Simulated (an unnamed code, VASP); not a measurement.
# Mn2Ga2S5 in two plane-wave programs, part 2 of 3

Wanted: the spread between two codes on one cell, functional and k mesh.  The cell comes out of the VASP series on this material, whose earlier steps may have relaxed, scaled or displaced it; both programs get it as it stands.

VASP 6.6.1 and the unnamed code.

So far: The structure; VASP: single point, PBEsol, DFT+U.

In doubt: warnings of the run leave room for a lower electronic state, so energies may not be the lowest and differences between runs may mislead.

## 3. The unnamed code: single point, PBEsol, DFT+U

Level of this step: the unnamed code beside VASP: Kohn-Sham DFT, plane waves, PBEsol, DFT+U (unnamed code).

The unnamed code runs on its default PAW (the set named soft_2) files.

The same cell, functional, mesh and smearing now go to the unnamed code, which takes its cutoff from its data sets.

input.yaml

```yaml
crystal:
  lattice:
    - [3.6777737886, 0.0, 0.0]
    - [-1.8388868943, 3.1850455303, 0.0]
    - [0.0, 0.0, 15.2622548841]
  atoms:
    - { symbol: Mn, position: [0.33333333, 0.66666667, 0.4010638604], spin: 4.0 }
    - { symbol: Mn, position: [0.66666667, 0.33333333, 0.5989361396], spin: 4.0 }
    - { symbol: Ga, position: [0.33333333, 0.66666667, 0.8300474443] }
    - { symbol: Ga, position: [0.66666667, 0.33333333, 0.1699525557] }
    - { symbol: S, position: [0.0, 0.0, 0.5] }
    - { symbol: S, position: [0.33333333, 0.66666667, 0.6865869168] }
    - { symbol: S, position: [0.66666667, 0.33333333, 0.3134130832] }
    - { symbol: S, position: [0.33333333, 0.66666667, 0.1040994501] }
    - { symbol: S, position: [0.66666667, 0.33333333, 0.8959005499] }
hamiltonian:
  xc: pbesol
  pseudopotentials: { kind: paw }
  hubbard: { sites: [{ species: Mn, l: d, u_eff: 3.0 }] }
magnetization:
  spin_polarized: true
kpoints:
  mp_grid: { grid: [6, 6, 2] }
scf:
  occupations: { method: gaussian, width: 0.05 }
  n_extra_bands: 12
output:
  forces: true
  stress: true
  eigenvalues: true
  write_density: true
  write_potential: true
  elf: true
  volumetric_format: npy
```

Run with:

```bash
$ dft run input.yaml --threads 4 --pin off --max-ram 9216MiB --backend cpu --events-out ev --progress --plain --runs-dir out
```

Numbers of over 12 decimals in the logs are rounded to 6 here.

What it wrote:

```text
Warning: the band count 55 (scf.n_extra_bands) hosts the net moment |M| = 8.0000 μB (N_el = 86) but caps the reachable moment at 2·n_bands − N_el = 24.0000 μB, below the 57 bands that the automatic rule leaves for it — a moment growing past the seed, or the majority channel's smearing tail, pins there with fewer empty majority states than that count leaves; raise or omit scf.n_extra_bands unless the cap is intended
Mn: projections on atomic orbitals take those of the free atom [Ne] 3s2 3p6 3d5 4s2, of charge +0.00 (hamiltonian.pseudopotentials.projection_atoms); the dataset's partial waves leave at most 9.0e-7 of an orbital's norm unspanned inside its sphere
Ga: projections on atomic orbitals take those of the free atom [Ar] 3d10 4s2 4p1, of charge +0.00 (hamiltonian.pseudopotentials.projection_atoms); the dataset's partial waves leave at most 1.1e-6 of an orbital's norm unspanned inside its sphere
S: projections on atomic orbitals take those of the free atom [Ne] 3s2 3p4, of charge +0.00 (hamiltonian.pseudopotentials.projection_atoms); the dataset's partial waves leave at most 1.6e-7 of an orbital's norm unspanned inside its sphere
scf.n_extra_bands = 12 over 43 filled bands (N_el = 86.0): the run solves 55 bands
Engine: dft, aarch64-unknown-linux-gnu
Pseudopotentials: kind: paw
Pseudopotential: Mn, paw, valence charge 15, recommended cutoff 420 eV (normal), Mn.paw
Pseudopotential: Ga, paw, valence charge 13, recommended cutoff 420 eV (normal), Ga.paw
Pseudopotential: S, paw, valence charge 6, recommended cutoff 420 eV (normal), S.paw
Functional definition: PBEsol
  exchange = pbesol_x
  correlation = pbesol_c
Crystal: 9 atoms, lattice volume = 178.780 Å³
Basis set: ecut = 420 eV, 3483 PW (Γ), exchange–correlation on 50×50×216 points (8 copies of the dense FFT grid, shifted against one another)
Bands: 55, of which v1, the nominal top of the filled ones, is band 43 counted from 1 (42 counted from 0)
Symmetry: 12 space group operations
Space group: P-3m1 (ITA 164), of the structure as read, at distance tolerance 5.6e-5 Å
Magnetic group: BNS 164.85 (UNI 1315), of the structure as read, at distance tolerance 5.6e-5 Å
k-points: 14 of 72
Non-local potential: Mn, projectors of the file, l = 0: 3, l = 1: 2, l = 2: 3, l = 3: 1
Non-local potential: Ga, projectors of the file, l = 0: 2, l = 1: 2, l = 2: 3, l = 3: 1
Non-local potential: S, projectors of the file, l = 0: 2, l = 1: 2, l = 2: 2
PAW form: soft (Blöchl's): semilocal exchange-correlation on the pseudo side does not see the compensation charge
PAW frozen core: Mn, regenerated for the run's functional, and the local potential with it (the file was generated under x = pbe(κ = 0.804, μ = 0.219515), c = pbe(β = 0.066725))
PAW frozen core: Ga, regenerated for the run's functional, and the local potential with it (the file was generated under x = pbe(κ = 0.804, μ = 0.219515), c = pbe(β = 0.066725))
PAW frozen core: S, regenerated for the run's functional, and the local potential with it (the file was generated under x = pbe(κ = 0.804, μ = 0.219515), c = pbe(β = 0.066725))
PAW one-centre angular grid: Mn, 590 points (default); XC on 64 Gauss nodes
PAW one-centre angular grid: Ga, 590 points (default); XC on 64 Gauss nodes
PAW one-centre angular grid: S, 110 points (default); XC on 64 Gauss nodes
Initial density: superposition of atomic densities (chi_scale 0.1, normalization cell, long waves kept whole (reshape's long-wave potential 4.50 eV rms))
Starting moments: Σ|m| = 8 μB on 2 of 9 sites
Initial wavefunctions: pseudopotential atomic-orbital guess
Functional: x = pbesol(κ = 0.804, μ = 0.123457), c = pbesol(β = 0.046)
SCF iter   1: F=—  HF=-19746.815909 eV  |F-HF|=—  |Δ(HF+E_count)|=         —  Δρ=3.67e-1 (↑1.08e-1 ↓3.67e-1)  dr2=2.68e3  dr2_m=3.26e1  M=0.496 μB ∫|m|=0.813 μB  β_m=0.30  ethr=3.10e-3  ⟨swp⟩=11.0  Hψ=7820  notcnv=0
preconditioner: auto → Kerker (q_TF=auto, 2.415 Å⁻¹)  [metal: Δε(μ)=0.015 eV  Ē_g=10.973 eV  σ=0.050 eV  W_gap=0.16  n_scr=52 (ndim 8)  ℏωp=23.2 eV  f_vac=0.015  D(μ)=6.31/eV (n_scr^D=54)]
spin=Collinear: Kerker preconditioning applied to the charge; magnetization (m = ρ↑ − ρ↓) channel mixes plain (no charge-response kernel on spin).
SCF iter   2: F=—  HF=-19670.532960 eV  |F-HF|=—  |Δ(HF+E_count)|=    7.63e1  Δρ=9.19e-2 (↑7.56e-2 ↓9.19e-2)  dr2=2.60e2  dr2_m=9.36e-1  M=7.445 μB ∫|m|=7.905 μB  β_m=1.00  ethr=3.10e-3  ⟨swp⟩=4.6  Hψ=4556  notcnv=0  defer=167
SCF iter   3: F=—  HF=-19660.607749 eV  |F-HF|=—  |Δ(HF+E_count)|=    9.93e0  Δρ=3.07e-2 (↑3.07e-2 ↓3.05e-2)  dr2=2.61e2  dr2_m=3.75e-2  M=6.686 μB ∫|m|=7.543 μB  β_m=1.00  ethr=3.10e-3  ⟨swp⟩=4.3  Hψ=3788  notcnv=0  defer=122
SCF iter   4: F=—  HF=-19653.939090 eV  |F-HF|=—  |Δ(HF+E_count)|=    6.67e0  Δρ=5.24e-2 (↑4.88e-2 ↓5.24e-2)  dr2=1.35e1  dr2_m=3.32e0  M=9.500 μB ∫|m|=9.502 μB  β_m=1.00  ethr=3.10e-3  ⟨swp⟩=5.6  Hψ=3776  notcnv=0  defer=120
SCF iter   5: F=—  HF=-19652.531679 eV  |F-HF|=—  |Δ(HF+E_count)|=    1.41e0  Δρ=1.79e-2 (↑1.79e-2 ↓1.77e-2)  dr2=7.69e0  dr2_m=9.10e-2  M=9.992 μB ∫|m|=9.992 μB  β_m=1.00  ethr=3.10e-3  ⟨swp⟩=4.5  Hψ=2921  notcnv=0  defer=94
[...]
SCF iter  12: F=—  HF=-19652.209348 eV  |F-HF|=—  |Δ(HF+E_count)|=   2.01e-3  Δρ=6.88e-4 (↑6.88e-4 ↓6.66e-4)  dr2=6.46e-3  dr2_m=2.01e-5  M=9.999 μB ∫|m|=10.011 μB  β_m=0.77  ethr=3.21e-5  ⟨swp⟩=3.8  Hψ=2982  notcnv=0  defer=88
SCF iter  13: F=—  HF=-19652.207387 eV  |F-HF|=—  |Δ(HF+E_count)|=   1.96e-3  Δρ=3.69e-4 (↑3.69e-4 ↓2.74e-4)  dr2=2.78e-3  dr2_m=1.61e-5  M=9.998 μB ∫|m|=10.010 μB  β_m=0.76  ethr=7.51e-6  ⟨swp⟩=2.0  Hψ=2424  notcnv=0  defer=88
SCF iter  14: F=—  HF=-19652.207598 eV  |F-HF|=—  |Δ(HF+E_count)|=   2.11e-4  Δρ=1.20e-4 (↑1.17e-4 ↓1.20e-4)  dr2=3.78e-4  dr2_m=1.19e-6  M=9.996 μB ∫|m|=10.009 μB  β_m=0.88  ethr=3.23e-6  ⟨swp⟩=2.3  Hψ=2523  notcnv=0  defer=88
SCF iter  15: F=—  HF=-19652.207678 eV  |F-HF|=—  |Δ(HF+E_count)|=   7.95e-5  Δρ=5.13e-5 (↑4.94e-5 ↓5.13e-5)  dr2=6.70e-5  dr2_m=4.57e-8  M=9.996 μB ∫|m|=10.009 μB  β_m=0.94  ethr=4.39e-7  ⟨swp⟩=2.0  Hψ=2016  notcnv=0  defer=88
SCF iter  16: F=—  HF=-19652.207682 eV  |F-HF|=—  |Δ(HF+E_count)|=   4.53e-6  Δρ=2.81e-5 (↑2.81e-5 ↓1.95e-5)  dr2=7.65e-6  dr2_m=9.93e-8  M=9.996 μB ∫|m|=10.009 μB  β_m=0.97  ethr=7.79e-8  ⟨swp⟩=2.0  Hψ=2105  notcnv=0  defer=88
SCF iter  17: F=—  HF=-19652.207683 eV  |F-HF|=—  |Δ(HF+E_count)|=   1.94e-7  Δρ=2.47e-5 (↑2.47e-5 ↓1.09e-5)  dr2=1.84e-6  dr2_m=1.06e-7  M=9.996 μB ∫|m|=10.009 μB  β_m=0.89  ethr=8.90e-9  ⟨swp⟩=2.0  Hψ=2600  notcnv=0  defer=88
SCF iter  18: F=—  HF=-19652.207683 eV  |F-HF|=—  |Δ(HF+E_count)|=   5.95e-8  Δρ=7.57e-6 (↑7.57e-6 ↓4.08e-6)  dr2=4.45e-7  dr2_m=9.98e-9  M=9.996 μB ∫|m|=10.009 μB  β_m=0.84  ethr=2.14e-9  ⟨swp⟩=2.0  Hψ=2643  notcnv=0  defer=88
iter 19 met the thresholds in force, and the SCF goes on: an eigenvalue changes by 0.62 meV, over its tolerance of 0.50 meV (output.eigenvalues, Limitations)
SCF iter  19: F=-19652.207683 eV  HF=-19652.207683 eV  |F-HF|=9.51e-9  |Δ(HF+E_count)|=   3.77e-8  Δρ=2.16e-6 (↑2.16e-6 ↓2.12e-6)  dr2=9.26e-8  dr2_m=2.19e-10  M=9.996 μB ∫|m|=10.009 μB  β_m=0.92  ethr=1.16e-10  ⟨swp⟩=19.3  Hψ=14265  notcnv=0
SCF iter  20: F=-19652.207683 eV  HF=-19652.207683 eV  |F-HF|=8.44e-9  |Δ(HF+E_count)|=   3.29e-8  Δρ=1.33e-6 (↑1.33e-6 ↓8.20e-7)  dr2=2.02e-8  dr2_m=2.44e-10  M=9.996 μB ∫|m|=10.009 μB  ethr=1.08e-10  ⟨swp⟩=5.4  Hψ=8423  notcnv=0
SCF 1 converged in 20 iterations: F = -19652.207683 eV  dr2 = 2.02e-8
  greatest PAW one-centre occupation: 1.003 electrons in one spin orbital (limit 2), on the Mn atom at site 1 (counted from 0), in its partial waves of l = 1
WARN: an SCF from antiferromagnetic starting moments (-4.50, 4.50, 0.00, 0.00, 0.00, 0.00, 0.00, 0.00, 0.00 Bohr magnetons, atom by atom) was not made, by what the run has read of turns of its moments that order reads lower: the deck asks for what bars it, or types moments that do (magnetization.spin_polarized, in the input reference, names some of the keys), or the run goes by scf.lower_state_search: light, the default, which as a rule tries one only behind a close that has lost an order of both signs, or on which an open d or half-filled 4f shell of a PAW file has lost a moment that was set nearer to Hund's than to what is left; [rest of the remark cut]
SCF converged after 20 iterations
an eigenvalue changed by more than its tolerance at an iteration that met the thresholds in force, so the SCF went on 1 time: the last check found none over its tolerance
Magnetization: 9.9959 μB (47.9980 up, 38.0020 down)
Absolute magnetization: 10.0065 μB (∫|ρ↑−ρ↓|, with the PAW one-centre terms)
Spin contamination: 0.0263 ħ² per cell (⟨S²⟩ above its minimum at these occupations)
Per-site moments (μB) at R_I (Å): [(4.346357, 1.035223), (4.346357, 1.035223), (0.013465, 0.903182), (0.013465, 0.903182), (0.123582, 1.074777), (0.055529, 0.903182), (0.055529, 0.903182), (0.019735, 0.969053), (0.019735, 0.969053)]
Free energy (F): -19652.207683 eV
Harris-Foulkes:  -19652.207683 eV  (|F-HF|=8.44e-9)
Internal energy: -19652.207359 eV  (E = F + TS)
E sigma→0 (E₀):  -19652.207521 eV
Entropy (-TS):   -0.000324 eV (-0.036 meV/atom)
Fermi energy:    8.162459 eV
--- Per-component energies (eV) ---
  E_band       = -823.211225
  E_kinetic    = 1362.193674
  E_local      = -11890.909263  (includes V_loc(G=0)·N_el)
  E_nonlocal   = 1507.553448
  E_hartree    = 5257.944446
  E_xc         = -836.643438
  E_vxc        = -834.440436  (∫ρ·V_xc dr)
  E_hubbard    = 1.054633  (on-site DFT+U / exact-exchange correction)
  E_vhub       = -13.802937  (the Hubbard potential's part of the band-sum identity)
  E_paw        = -9378.611495  (= ΣΔE_a)
  E_vpaw       = -1469.690870  (= ΣTr[D̂ρ^β])
  E_aug_tail   = -0.000245  (compensation charges beyond the density's cutoff)
  E_ewald      = -5677.164121
  E_core_change = 2.375003  (= ΣΔE_core)
  E_smearing   = -0.000324  (= −TS)
  E_closure    = 0.000000  (closes the sum)
  Σ components = -19652.207683   (vs F -19652.207683, Δ=0.00e0)
--- Forces (eV/Å), atoms counted from 1 ---
  atom   1  Mn    -0.00000000    -0.00000000    -0.04030832
  atom   2  Mn    -0.00000000     0.00000000     0.04030832
  atom   3  Ga     0.00000000    -0.00000000     0.03390546
  atom   4  Ga     0.00000000     0.00000000    -0.03390546
  atom   5  S      0.00000000     0.00000000     0.00000000
  atom   6  S      0.00000000    -0.00000000    -0.02985418
  atom   7  S      0.00000000     0.00000000     0.02985418
  atom   8  S     -0.00000000    -0.00000000     0.00634726
  atom   9  S      0.00000000     0.00000000    -0.00634726
  max |Σ_I F_I| component: 1.39e-17 eV/Å
--- Stress (GPa, compression-positive) ---
        0.582241       0.000000      -0.000000
        0.000000       0.582241      -0.000000
       -0.000000      -0.000000       0.531460
  P = ⅓ Tr σ = 0.5653 GPa (5.653 kbar)
--- Band table (eV; the first three rows and the last of 28) ---
  k-point 0 ↑: bands = [... 39 lower, 5.1365, 5.1365, 6.0926, 6.7183, 6.7183, 7.3480, 7.3480, 8.1018, ... 8 higher]
  k-point 1 ↑: bands = [... 39 lower, 5.1428, 5.3367, 5.5847, 6.7162, 6.7162, 7.3494, 7.3494, 8.1020, ... 8 higher]
  k-point 2 ↑: bands = [... 39 lower, 4.7226, 4.7915, 5.8749, 6.0442, 6.4664, 6.6003, 7.1044, 7.1496, ... 8 higher]
  k-point 13 ↓: bands = [... 39 lower, 9.9617, 10.1824, 10.4886, 10.5916, 10.6285, 10.6285, 11.0142, 11.0142, ... 8 higher]
Occupation matrices written to <dir>
```

Run time: 13 s. Hardware: 4 threads of Arm Neoverse V2, shared host; peak memory 0.81 GiB.

Reading the cycles: dr2 is the Hartree energy of the density residual (eV), the measure of convergence; HF is the Harris–Foulkes estimate of the energy, which meets the free energy F at convergence.

The run ends at a pressure of 0.57 GPa, with forces up to 0.040 eV/Å.

## 4. Differences

Known differences besides the PAW data sets themselves: U acts on the PAW sphere in VASP and on atomic orbitals in the unnamed code, so only states and trends compare; the data sets hold 86 valence electrons in the unnamed code (default PAW (the set named soft_2) files) and 82 in VASP; the cutoff is 420 eV in the unnamed code and 400 eV in VASP; the unnamed code makes its cores anew for this functional, VASP keeps those of its PBE data sets; site moments are counted in spheres of each program's own size. Total energies have different zeros and are not compared.

Both answers:

```
              quantity  unnamed  VASP  difference
        pressure (GPa)    0.57   0.02       +0.55
gap on the k mesh (eV)   0.098  0.101      -0.003
     total moment (μB)   10.00  10.00        0.00
    moment on Mn1 (μB)    4.35   4.49       -0.14
    moment on Mn2 (μB)    4.35   4.49       -0.14
     moment on S5 (μB)    0.12   0.09       +0.04
     moment on S6 (μB)    0.06   0.05       +0.01
     moment on S7 (μB)    0.06   0.05       +0.01
```

At this near-relaxed geometry the largest component of a force difference is 36 meV/Å.

[end of part 2 of 3]

[Lines on the potential files, build, host, timing and source positions are cut from VASP's logs without a mark.]

[Logs are printed without paths, hosts, clocks, repeated set-up lines and the standing remarks that a program may print on its own settings, such as how far it seeks lower states.]

[Hosts, paths, dates, database ids (printed as entryN), source tags and the programs' standing remarks are cut or masked in the printed files.]
